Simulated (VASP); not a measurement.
# LiY with BLYP + D3: from relaxation to properties

Wanted: the relaxed cell of LiY and its properties. The steps: rough relaxation of the start cell, full relaxation (BLYP + D3), density, ELF and potential (BLYP + D3), band structure (BLYP + D3), density of states (BLYP + D3), band structure (BLYP + D3 + SOC), a single point (BLYP + D3), changed input and total and projected DOS (BLYP + D3), changed input. The cell is invented: it takes the structure of COD entry 1524193, DyCu (space group 221 there), with all of its atoms replaced by other elements, volume scaled by an estimate. It may not be a known or stable phase. Left out of this account: 1 further run (elastic: elastic constants of a metal on too coarse a mesh).

Method: BLYP with D3; plane waves and PAW (Y_sv, Li_sv), in the first sound run; inputs show where later runs differ, in VASP 6.6.1.

## Step 1: The starting structure

Before any relaxation, the start is as follows. It takes space group Pm-3m (No. 221, cubic). The conventional cell has a = 3.664 Å, b = 3.664 Å, c = 3.664 Å, α = 90.00°, β = 90.00°, γ = 90.00°. Nearest to Y lie 8 Li at 3.17 Å. Nearest to Li lie 8 Y at 3.17 Å. It derives from DyCu. it takes the structure of COD entry 1524193, DyCu (space group 221 there), with all of its atoms replaced by other elements, volume scaled by an estimate. Farther neighbours are not listed.

Structure file:

```
Y Li
1.0
     3.66387    0.00000    0.00000
     0.00000    3.66387    0.00000
     0.00000    0.00000    3.66387
Y Li
1 1
Cartesian
  1.8319 1.8319 1.8319
  0.0000 0.0000 0.0000
```

## Step 2: Rough relaxation of the start cell

The start is only an estimate, so a cheap relaxation brings it near a minimum before any careful run. BLYP comes from molecular chemistry and underbinds dense solids. A dispersion term adds the long-range attraction that semilocal functionals lack. D3 makes the C6 coefficients depend on coordination; zero damping switches the term off at short range.

INCAR reads:

```
SYSTEM = LiY
PREC = Normal
ENCUT = 650
EDIFF = 1E-05
NELM = 60
ISMEAR = 0
SIGMA = 0.05
LREAL = .FALSE.
ALGO = Fast
GGA = B5
ALDAX = 1
AGGAX = 1
AGGAC = 1
ALDAC = 0
IVDW = 11
VDW_S6 = 1
VDW_S8 = 1.682
VDW_SR = 1.094
VDW_SR8 = 1
NBANDS = 13
LORBIT = 11
LWAVE = .FALSE.
LCHARG = .FALSE.
IBRION = 2
NSW = 40
ISIF = 3
EDIFFG = -0.04
```

POSCAR reads:

```
LiY
1.0
    3.6638690000      0.0000000000      0.0000000000
    0.0000000000      3.6638690000      0.0000000000
    0.0000000000      0.0000000000      3.6638690000
Y Li
1 1
Direct
    0.5000000000      0.5000000000      0.5000000000
    0.0000000000      0.0000000000      0.0000000000
```

KPOINTS reads:

```
Automatic mesh
0
Gamma
5 5 5
0 0 0
```

PAW data sets: Y_sv and Li_sv (PBE family, release 64).

Started as:

```sh
mpirun -np 1 vasp_std
```

What it wrote:

```text
[banner, memory and clock lines left out]
running    1 mpi-ranks, on    1 nodes
 distrk:  each k-point on    1 cores,    1 groups
 distr:  one band on    1 cores,    1 groups

 POSCAR found type information on POSCAR Y Li
 POSCAR found :  2 types and       2 ions
|                                                                             |
|               ----> ADVICE to this user running VASP <----                  |
|                                                                             |
|     You enforced a specific xc type in the INCAR file but a different       |
|     [... a line on the potential file left out ...]
|     I HOPE YOU KNOW WHAT YOU ARE DOING!                                     |
|                                                                             |

 LDA part: xc-table for (Slater(with rela. corr.)+VWN5), standard interpolation
 POSCAR, INCAR and KPOINTS ok, starting setup
 FFT: planning ... GRIDC
 FFT: planning ... GRID_SOFT
 FFT: planning ... GRID
 WAVECAR not read
 entering main loop
       N       E                     dE             d eps       ncg     rms          rms(c)
DAV:   1     0.511852554844E+02    0.51185E+02   -0.68694E+03   260   0.118E+03
DAV:   2    -0.313246568164E+01   -0.54318E+02   -0.52543E+02   333   0.235E+02
DAV:   3    -0.723646214293E+01   -0.41040E+01   -0.40638E+01   415   0.424E+01
DAV:   4    -0.738636718246E+01   -0.14991E+00   -0.14985E+00   344   0.907E+00
DAV:   5    -0.739213095794E+01   -0.57638E-02   -0.57635E-02   376   0.130E+00    0.226E+01
RMM:   6    -0.685402921002E+01    0.53810E+00   -0.52243E-01   282   0.364E+00    0.137E+01
RMM:   7    -0.679658556876E+01    0.57444E-01   -0.12144E+00   302   0.526E+00    0.134E+00
RMM:   8    -0.676800300478E+01    0.28583E-01   -0.21480E-01   290   0.296E+00    0.262E+00
RMM:   9    -0.677130229701E+01   -0.32993E-02   -0.54469E-02   322   0.138E+00    0.947E-01
RMM:  10    -0.677230054259E+01   -0.99825E-03   -0.36028E-02   320   0.105E+00    0.585E-01
RMM:  11    -0.677554206592E+01   -0.32415E-02   -0.26892E-02   337   0.844E-01    0.566E-01
RMM:  12    -0.677560532213E+01   -0.63256E-04   -0.14143E-02   310   0.722E-01    0.220E-01
RMM:  13    -0.677687697033E+01   -0.12716E-02   -0.15600E-02   327   0.581E-01    0.152E-01
RMM:  14    -0.677765067369E+01   -0.77370E-03   -0.83526E-03   293   0.440E-01    0.166E-01
RMM:  15    -0.677850793735E+01   -0.85726E-03   -0.93568E-03   277   0.388E-01    0.198E-01
RMM:  16    -0.677889648461E+01   -0.38855E-03   -0.55431E-03   322   0.364E-01    0.145E-01
RMM:  17    -0.677950050214E+01   -0.60402E-03   -0.77347E-03   330   0.359E-01    0.429E-02
RMM:  18    -0.677972830091E+01   -0.22780E-03   -0.28479E-03   329   0.293E-01    0.276E-02
RMM:  19    -0.678011975600E+01   -0.39146E-03   -0.40039E-03   266   0.233E-01    0.264E-02
RMM:  20    -0.678030526216E+01   -0.18551E-03   -0.20814E-03   236   0.196E-01    0.225E-02
RMM:  21    -0.678054198592E+01   -0.23672E-03   -0.26422E-03   271   0.193E-01    0.262E-02
RMM:  22    -0.678069511048E+01   -0.15312E-03   -0.15731E-03   260   0.174E-01    0.489E-02
RMM:  23    -0.678085202425E+01   -0.15691E-03   -0.16509E-03   218   0.145E-01    0.401E-02
RMM:  24    -0.678097649480E+01   -0.12447E-03   -0.13349E-03   189   0.130E-01    0.317E-02
RMM:  25    -0.678108291101E+01   -0.10642E-03   -0.11555E-03   214   0.121E-01    0.272E-02
RMM:  26    -0.678119962333E+01   -0.11671E-03   -0.12415E-03   203   0.112E-01    0.146E-02
RMM:  27    -0.678127107647E+01   -0.71453E-04   -0.79638E-04   215   0.103E-01    0.118E-02
RMM:  28    -0.678137424656E+01   -0.10317E-03   -0.11345E-03   190   0.958E-02    0.395E-03
RMM:  29    -0.678142313042E+01   -0.48884E-04   -0.59093E-04   169   0.871E-02    0.364E-03
RMM:  31    -0.678153968054E+01   -0.39672E-04   -0.49630E-04   153   0.751E-02    0.946E-03
[...]
RMM:  44    -0.678195143913E+01   -0.26189E-04   -0.32294E-04   130   0.438E-02    0.345E-02
RMM:  45    -0.678196380515E+01   -0.12366E-04   -0.17580E-04   112   0.417E-02    0.361E-02
RMM:  46    -0.678198728490E+01   -0.23480E-04   -0.28892E-04   126   0.412E-02    0.376E-02
RMM:  47    -0.678199799665E+01   -0.10712E-04   -0.15693E-04   114   0.394E-02    0.383E-02
RMM:  48    -0.678201885338E+01   -0.20857E-04   -0.25713E-04   119   0.382E-02    0.392E-02
RMM:  49    -0.678202805755E+01   -0.92042E-05   -0.13853E-04   118   0.375E-02    0.400E-02
RMM:  50    -0.678204698212E+01   -0.18925E-04   -0.23446E-04   123   0.363E-02    0.408E-02
RMM:  51    -0.678205438098E+01   -0.73989E-05   -0.11708E-04   123   0.354E-02    0.402E-02
RMM:  52    -0.678207202287E+01   -0.17642E-04   -0.21754E-04   114   0.350E-02    0.415E-02
RMM:  53    -0.678207895647E+01   -0.69336E-05   -0.10730E-04   114   0.333E-02    0.423E-02
RMM:  54    -0.678209443036E+01   -0.15474E-04   -0.19300E-04   107   0.324E-02    0.431E-02
RMM:  55    -0.678210011315E+01   -0.56828E-05   -0.92518E-05   109   0.321E-02
   1 F= -.77062074E+01 E0= -.77029377E+01  d E =-.770621E+01
 curvature:   0.00 expect dE= 0.000E+00 dE for cont linesearch  0.000E+00
 trial: gam= 0.00000 g(F)=  0.000E+00 g(S)=  0.535E-02 ort = 0.000E+00 (trialstep = 0.100E+01)
 search vector abs. value=  0.535E-02
 bond charge predicted
       N       E                     dE             d eps       ncg     rms          rms(c)
DAV:   1    -0.684261084648E+01   -0.60516E-01   -0.77413E-01   439   0.553E+00    0.165E+00
RMM:   2    -0.679320615880E+01    0.49405E-01   -0.69879E-02   285   0.188E+00    0.716E-01
RMM:   3    -0.678729818336E+01    0.59080E-02   -0.90092E-02   298   0.174E+00    0.373E-01
RMM:   4    -0.678963533107E+01   -0.23371E-02   -0.16326E-02   318   0.813E-01    0.315E-01
RMM:   5    -0.679115772055E+01   -0.15224E-02   -0.77581E-03   319   0.441E-01    0.196E-01
RMM:   6    -0.679250804181E+01   -0.13503E-02   -0.55864E-03   321   0.401E-01    0.557E-02
RMM:   7    -0.679290161307E+01   -0.39357E-03   -0.47862E-03   312   0.313E-01    0.692E-02
RMM:   8    -0.679317169090E+01   -0.27008E-03   -0.27358E-03   305   0.241E-01    0.827E-02
RMM:   9    -0.679342785567E+01   -0.25616E-03   -0.24331E-03   280   0.203E-01    0.124E-01
RMM:  10    -0.679352845510E+01   -0.10060E-03   -0.13860E-03   253   0.164E-01    0.109E-01
RMM:  11    -0.679364033149E+01   -0.11188E-03   -0.13230E-03   236   0.145E-01    0.973E-02
RMM:  12    -0.679369001914E+01   -0.49688E-04   -0.76946E-04   265   0.129E-01    0.864E-02
RMM:  13    -0.679376083817E+01   -0.70819E-04   -0.80965E-04   225   0.110E-01    0.893E-02
RMM:  14    -0.679381764660E+01   -0.56808E-04   -0.52361E-04   225   0.972E-02    0.121E-01
RMM:  15    -0.679382237256E+01   -0.47260E-05   -0.48743E-04   270   0.109E-01    0.534E-02
RMM:  16    -0.679384871472E+01   -0.26342E-04   -0.39657E-04   246   0.970E-02    0.176E-02
RMM:  17    -0.679387646681E+01   -0.27752E-04   -0.31321E-04   193   0.740E-02    0.781E-03
RMM:  18    -0.679389823244E+01   -0.21766E-04   -0.24244E-04   158   0.623E-02    0.109E-02
RMM:  19    -0.679391787326E+01   -0.19641E-04   -0.21884E-04   127   0.556E-02    0.208E-02
RMM:  20    -0.679393294920E+01   -0.15076E-04   -0.17870E-04   167   0.546E-02    0.112E-02
RMM:  21    -0.679394809063E+01   -0.15141E-04   -0.16869E-04   183   0.539E-02    0.520E-03
RMM:  22    -0.679396008448E+01   -0.11994E-04   -0.13515E-04   162   0.478E-02    0.622E-03
RMM:  23    -0.679397139850E+01   -0.11314E-04   -0.13079E-04   115   0.427E-02    0.103E-02
RMM:  24    -0.679398019433E+01   -0.87958E-05   -0.10391E-04   116   0.409E-02    0.109E-02
RMM:  25    -0.679398866977E+01   -0.84754E-05   -0.99686E-05    97   0.376E-02
   2 F= -.77094320E+01 E0= -.77062385E+01  d E =-.322461E-02
 trial-energy change:   -0.003225  1 .order   -0.003441   -0.005347   -0.001534
 step:   1.4024(harm=  1.4024)  dis= 0.00000  next Energy=    -7.709957 (dE=-0.375E-02)
 reached required accuracy - stopping structural energy minimisation
```

Elapsed: 30 s, on 1 MPI rank of Intel Xeon 6975P-C (Granite Rapids), shared host; peak memory 0.16 GiB.

Lines that name or quote the potential files are left out of all logs, and their timing lines are given in words.

OUTCAR, selected parts (step 2):

```text
ion  position               nearest neighbor table
   1  0.500  0.500  0.500-   2 3.17   2 3.17   2 3.17   2 3.17   2 3.17   2 3.17   2 3.17   2 3.17

  LATTYP: Found a simple cubic cell.
 ALAT       =     3.6638690000

 Subroutine GETGRP returns: Found 48 space group operations
 (whereof 48 operations were pure point group operations)

The static configuration has the point symmetry O_h .

 Found     10 irreducible k-points:

   k-points           NKPTS =     10   k-points in BZ     NKDIM =     10   number of bands    NBANDS=     13

   dimension x,y,z NGX =    24 NGY =   24 NGZ =   24
   dimension x,y,z NGXF=    48 NGYF=   48 NGZF=   48

   ENCUT  =  650.0 eV  47.77 Ry    6.91 a.u.   7.62  7.62  7.62*2*pi/ulx,y,z

   NELECT =      14.0000    total number of electrons

 k-points in reciprocal lattice and weights: Automatic mesh
   0.00000000  0.00000000  0.00000000       0.008
   0.20000000  0.00000000  0.00000000       0.048
   0.40000000  0.00000000  0.00000000       0.048
   0.20000000  0.20000000  0.00000000       0.096
   0.40000000  0.20000000  0.00000000       0.192
   0.40000000  0.40000000  0.00000000       0.096
   0.20000000  0.20000000  0.20000000       0.064
   0.40000000  0.20000000  0.20000000       0.192
   0.40000000  0.40000000  0.20000000       0.192
   0.40000000  0.40000000  0.40000000       0.064

 Edisp (eV)   -0.92411

 average (electrostatic) potential at core
       1 -38.6006       2 -62.1693

 E-fermi :   2.7775

 k-point     1 :       0.0000    0.0000    0.0000
  band No.  band energies     occupation
    ...
      4     -20.2103      2.00000
      5     -20.2103      2.00000
      6      -1.4943      2.00000
      7       2.6315      1.99996
      8       2.6315      1.99996
      9       6.3949      0.00000
     10       6.3949      0.00000
     11       6.3949      0.00000
     12       8.1849      0.00000
     13       8.1849      0.00000

 k-point     2 :       0.2000    0.0000    0.0000
  band No.  band energies     occupation
    ...
      3     -20.2898      2.00000
      4     -20.2033      2.00000
      5     -20.2033      2.00000
      6      -1.0235      2.00000
      7       2.6997      1.97215
      8       2.8144      0.29700
      9       5.4155      0.00000
     10       5.4155      0.00000
     11       6.4602      0.00000
     12       7.5049      0.00000
    ...

 k-point     3 :       0.4000    0.0000    0.0000
  band No.  band energies     occupation
    ...
      3     -20.4155      2.00000
      4     -20.1918      2.00000
      5     -20.1918      2.00000
      6      -0.0021      2.00000
      7       2.2755      2.00000
      8       3.1566      0.00000
      9       4.5532      0.00000
     10       4.5532      0.00000
     11       6.5702      0.00000
     12       7.5210      0.00000
    ...

 Edisp (eV)   -0.91544

  Total       0.07800     0.07800     0.07800    -0.00000    -0.00000    -0.00000
  in kB       2.49162     2.49162     2.49162    -0.00000    -0.00000    -0.00000
  external pressure =        2.49 kB  Pullay stress =        0.00 kB

  energy-cutoff  :      650.00
  volume of cell :       50.16
      direct lattice vectors                 reciprocal lattice vectors
     3.687892348 -0.000000000 -0.000000000     0.271157590 -0.000000000 -0.000000000
     0.000000000  3.687892348  0.000000000     0.000000000  0.271157590  0.000000000
     0.000000000 -0.000000000  3.687892348     0.000000000 -0.000000000  0.271157590

 POSITION                                       TOTAL-FORCE (eV/Angst)
 -----------------------------------------------------------------------------------
      1.84395      1.84395      1.84395        -0.000000     -0.000000      0.000000
      0.00000      0.00000      0.00000         0.000000      0.000000      0.000000
 -----------------------------------------------------------------------------------
    total drift:                                0.000000     -0.000000     -0.000000

  FREE ENERGIE OF THE ION-ELECTRON SYSTEM (eV)
  ---------------------------------------------------
  free  energy   TOTEN  =        -7.7094319936 eV

  energy  without entropy=       -7.7030450176  energy(sigma->0) =       -7.70623851

 reached required accuracy - stopping structural energy minimisation

 total charge
# of ion       s       p       d       f       tot
--------------------------------------------------
    1        2.286   6.215   0.871   0.005   9.376
    2        2.052   0.067   0.000   0.000   2.118
--------------------------------------------------
tot          4.337   6.282   0.871   0.005  11.494

[... 3 further parts left out ...]
```

CONTCAR:

```
LiY
   1.00000000000000
     3.6878923484725346   -0.0000000000000000   -0.0000000000000000
     0.0000000000000000    3.6878923484725346    0.0000000000000000
     0.0000000000000000   -0.0000000000000000    3.6878923484725346
  Y               Li
     1     1
Direct
     0.5000000000000000    0.5000000000000000    0.5000000000000000
     0.0000000000000000    0.0000000000000000    0.0000000000000000
```

The k-mesh is coarse for a metal. This relaxation is a rough one on cheap settings, only to bring the start near its minimum. The PAW data sets were made with PBE, which is usual practice but a small mismatch for other functionals. Dispersion corrections of this kind ignore metallic screening and tend to overbind metals. The run keeps the 48 symmetry operations of its start, so it cannot find a distortion of lower symmetry.

The steps of the relaxation:

```csv
step,energy less that of the first step (eV),largest force (eV/Å),pressure (GPa),volume (Å³)
1,0.0000,0.0000,0.89,49.18
2,-0.0032,0.0000,0.25,50.16
```

```csv
"conventional cell, symmetrised",before,after,change
a (Å),3.664,3.688,+0.7 %
b (Å),3.664,3.688,+0.7 %
c (Å),3.664,3.688,+0.7 %
volume (Å³/atom),24.59,25.08,+2.0 %
```

The relaxed structure:

```xyz
2
Lattice="3.6879 0.0000 0.0000 0.0000 3.6879 0.0000 0.0000 0.0000 3.6879" Properties=species:S:1:pos:R:3 pbc="T T T"
Y     1.8439    1.8439    1.8439
Li    0.0000    0.0000    0.0000
```

Numbers from this step:

- electrons: 14
- bands: 13
- irreducible k-points: 10
- symmetry operations: 48
- free energy (TOTEN): -7.709 eV
- energy at zero smearing: -7.706 eV
- Fermi energy: 2.777 eV
- pressure: 0.2492 GPa
- metallic: yes
- SCF cycles over all ionic steps: 80

It ends with forces that vanish by symmetry and a pressure of 0.25 GPa.

(Part 1 of 4 ends here.)

[Lines on the potential files, build, host, timing and source positions are cut from VASP's logs without a mark.]

[Logs are printed without paths, hosts, clocks, repeated set-up lines and the standing remarks that a program may print on its own settings, such as how far it seeks lower states.]

[Hosts, paths, dates, database ids (printed as entryN), source tags and the programs' standing remarks are cut or masked in the printed files.]

[A measured line is paired with the nearest computed mode of its activity, which favours agreement.]

[In band tables of VASP the shares of atoms and orbitals are scaled to a sum of 1 inside the atoms' spheres.]
